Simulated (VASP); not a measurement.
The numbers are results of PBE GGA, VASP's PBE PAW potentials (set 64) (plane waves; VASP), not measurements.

VASP ran on this input.

File POSCAR:
```
Pd, (111) planes slid
1
    2.7506450000     0.0000000000     0.0000000000
   -1.3753230000     2.3821290000     0.0000000000
   -0.1719150000    -0.0992550000    20.2130330000
Pd
9
Direct
  0.0000080000   0.0000040000   0.0001000000
  0.6759340000   0.3379670000   0.1112110000
  0.3518600000   0.6759300000   0.2223220000
  0.0277860000   0.0138930000   0.3334330000
  0.7037120000   0.3518560000   0.4445440000
  0.3796380000   0.6898190000   0.5556560000
  0.0555640000   0.0277820000   0.6667670000
  0.7314900000   0.3657450000   0.7778780000
  0.4074160000   0.7037080000   0.8889890000
```

### INCAR
```
ALGO=Normal
EDIFF=1E-6
ENCUT=400
GGA=PE
ISMEAR=1
LASPH=T
LCHARG=F
LMAXMIX=4
LORBIT=11
LREAL=Auto
LVHAR=T
LWAVE=F
NELM=100
NELMIN=4
PREC=Normal
SIGMA=0.1
SYMPREC=1E-4
SYSTEM=Pd, (111) planes slid
```

KPOINTS:
```
Automatic
0
Gamma
14 14 2
0 0 0
```

POTCAR, in this order: Pd (PBE.64 set). Program: vasp_std. Read from the step before: WAVECAR.

The resulting files:

File OSZICAR:
```
       N       E                     dE             d eps       ncg     rms          rms(c)
DAV:   1    -0.468477453651E+02   -0.46848E+02   -0.34243E-01 18174   0.258E+00    0.397E+00
DAV:   2    -0.715092477097E+02   -0.24662E+02   -0.75453E+01 19030   0.786E+01    0.336E+01
DAV:   3    -0.486278892899E+02    0.22881E+02   -0.35136E+01 16638   0.336E+01    0.117E+01
DAV:   4    -0.471994212225E+02    0.14285E+01   -0.31670E+00 12824   0.118E+01    0.706E+00
DAV:   5    -0.467942381483E+02    0.40518E+00   -0.77071E-01 13426   0.560E+00    0.235E+00
DAV:   6    -0.467752821147E+02    0.18956E-01   -0.11112E-01 12938   0.201E+00    0.161E+00
DAV:   7    -0.467647735845E+02    0.10509E-01   -0.12948E-01 13598   0.158E+00    0.854E-01
DAV:   8    -0.467642668570E+02    0.50673E-03   -0.45596E-02 13152   0.111E+00    0.647E-01
DAV:   9    -0.467643389889E+02   -0.72132E-04   -0.15758E-02 13460   0.666E-01    0.794E-01
DAV:  10    -0.467634519717E+02    0.88702E-03   -0.55501E-04 12934   0.122E-01    0.669E-01
DAV:  11    -0.467615192643E+02    0.19327E-02   -0.40815E-03 16250   0.273E-01    0.240E-01
DAV:  12    -0.467612985441E+02    0.22072E-03   -0.78293E-04 13344   0.124E-01    0.829E-02
DAV:  13    -0.467612708956E+02    0.27648E-04   -0.77487E-05 13040   0.432E-02    0.373E-02
DAV:  14    -0.467612655730E+02    0.53226E-05   -0.19306E-05  9068   0.221E-02    0.278E-02
DAV:  15    -0.467612655429E+02    0.30071E-07   -0.31584E-05  7528   0.251E-02    0.205E-02
DAV:  16    -0.467612643496E+02    0.11933E-05   -0.13794E-06  6420   0.606E-03    0.164E-02
DAV:  17    -0.467612634712E+02    0.87842E-06   -0.10319E-06  6446   0.469E-03
   1 F= -.46761263E+02 E0= -.46757175E+02  d E =-.122644E-01
```

File OUTCAR:
```
------------------------ aborting loop because EDIFF is reached ----------------------------------------
  FORCE on cell =-STRESS in cart. coord.  units (eV):
  Direction    XX          YY          ZZ          XY          YZ          ZX
  --------------------------------------------------------------------------------------
  Total        5.8359299      5.6694563      5.6476093      0.1441715      0.2097634      0.3633208
  in kB       70.5975037     68.5836654     68.3193813      1.7440494      2.5375176      4.3951083
  external PRESSURE =      69.1668501 kB  Pullay stress =       0.0000000 kB
  volume of cell :      132.44
      direct lattice vectors                 reciprocal lattice vectors
     2.750645000  0.000000000  0.000000000     0.363551094  0.209896350  0.004122743
    -1.375323000  2.382129000  0.000000000     0.000000000  0.419792547  0.002061368
    -0.171915000 -0.099255000 20.213033000     0.000000000  0.000000000  0.049473031
 POSITION                                       TOTAL-FORCE (eV/Angst)
 -----------------------------------------------------------------------------------
     -0.00000     -0.00000      0.00202         0.217164      0.125380      0.084645
      1.37532      0.79404      2.24791        -0.026185     -0.015118      0.007833
     -0.00000      1.58809      4.49380         0.001725      0.000996      0.004209
     -0.00000      0.00000      6.73969         0.004939      0.002852      0.001072
      1.37532      0.79404      8.98558         0.000000      0.000000      0.000000
     -0.00000      1.58809     11.23149        -0.004939     -0.002852     -0.001072
      0.00000      0.00000     13.47738        -0.001725     -0.000996     -0.004209
      1.37532      0.79404     15.72327         0.026185      0.015118     -0.007833
      0.00000      1.58809     17.96916        -0.217164     -0.125380     -0.084645
 -----------------------------------------------------------------------------------
    total drift:                               -0.000297     -0.000169      0.002073
  FREE ENERGIE OF THE ION-ELECTRON SYSTEM (eV)
  ---------------------------------------------------
  free  energy   TOTEN  =       -46.7612634712 eV

  energy  without entropy=      -46.7489990748  energy(sigma->0) =      -46.75717534

 total charge

# of ion       s       p       d       tot
------------------------------------------
    1        0.492   0.480   8.477   9.449
    2        0.491   0.479   8.476   9.447
    3        0.491   0.479   8.477   9.447
    4        0.491   0.479   8.477   9.447
    5        0.491   0.479   8.477   9.447
    6        0.491   0.479   8.477   9.447
    7        0.491   0.479   8.477   9.447
    8        0.491   0.479   8.476   9.447
    9        0.492   0.480   8.477   9.449
--------------------------------------------------
tot          4.424   4.311  76.292  85.027
```
(Selected blocks of OUTCAR.)

The cell is a supercell, built from Pd (fcc).
